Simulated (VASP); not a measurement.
VASP input:

### INCAR
```
SYSTEM = NiTe
PREC = Accurate
ENCUT = 400
EDIFF = 1E-6
NELM = 100
ALGO = Normal
LREAL = .FALSE.
LASPH = .TRUE.
ISMEAR = 1
SIGMA = 0.1
GGA = PE
LMAXMIX = 4
LWAVE = .FALSE.
LCHARG = .FALSE.
ISIF = 2
NBANDS = 14
```

POSCAR:
```
NiTe
1
    3.9903400000     0.0000000000     0.0000000000
   -1.9951700000     3.4557360000     0.0000000000
    0.0000000000     0.0000000000     5.2935600000
Ni Te
2 2
Direct
  0.0000000000   0.0000000000   0.0000000000
  0.0000000000   0.0000000000   0.5000000000
  0.3333330000   0.6666670000   0.2500000000
  0.6666670000   0.3333330000   0.7500000000
```

KPOINTS:
```
Automatic mesh
0
Gamma
7 7 5
0 0 0
```

POTCAR, in this order: Ni Te (PBE.64 set). Program: vasp_std.

The resulting files:

### standard output
```
 POSCAR found type information on POSCAR NiTe
 POSCAR found :  2 types and       4 ions
 Reading from existing POTCAR
 Reading from existing POTCAR
 LDA part: xc-table for (Slater+PW92), standard interpolation

 -----------------------------------------------------------------------------
|                                                                             |
|     EEEEEEE  RRRRRR   RRRRRR   OOOOOOO  RRRRRR      ###     ###     ###     |
|     E        R     R  R     R  O     O  R     R     ###     ###     ###     |
|     E        R     R  R     R  O     O  R     R     ###     ###     ###     |
|     EEEEE    RRRRRR   RRRRRR   O     O  RRRRRR       #       #       #      |
|     E        R   R    R   R    O     O  R   R                               |
|     E        R    R   R    R   O     O  R    R      ###     ###     ###     |
|     EEEEEEE  R     R  R     R  OOOOOOO  R     R     ###     ###     ###     |
|                                                                             |
|     The number of bands is not sufficient to hold all electrons. I am       |
|     sorry, but this calculation does not make sense. If you want to         |
|     calculate only selected states, you need to set either EFERMI or        |
|     EREF. EREF specifies around which energy states are supposed to be      |
|     calculated.                                                             |
|     I found NBANDS = 14, NELECT = 32.                                       |
|                                                                             |
|       ---->  I REFUSE TO CONTINUE WITH THIS SICK JOB ... BYE!!! <----       |
|                                                                             |
 -----------------------------------------------------------------------------
```

Task: Read the log: what went wrong, and how is it fixed?

Result: The cause: NBANDS is too small to hold all electrons. VASP stops with an error: The number of bands is not sufficient to hold all electrons. I am sorry, but this calculation does not make sense. If you want to calculate only selected states, you need to set either EFERMI or EREF. EREF specifies around which energy states are supposed to be calculated. I found NBANDS = 14, NELECT = 32. ----> I REFUSE TO CONTINUE WITH THIS SICK JOB ... BYE!!! <---- To mend it, remove NBANDS.

The mended run (PBE GGA, plane waves, VASP's PBE PAW potentials (set 64)) converges, and its OSZICAR ends with
```
   1 F= -.17971964E+02 E0= -.17970684E+02  d E =-.384049E-02
```

The structure comes from a computed database's NiTe entry (P6_3/mmc); how it stands against other phases isn't given here. The cell was not relaxed at this level. The run is not spin-polarised, so no magnetic state was tried.
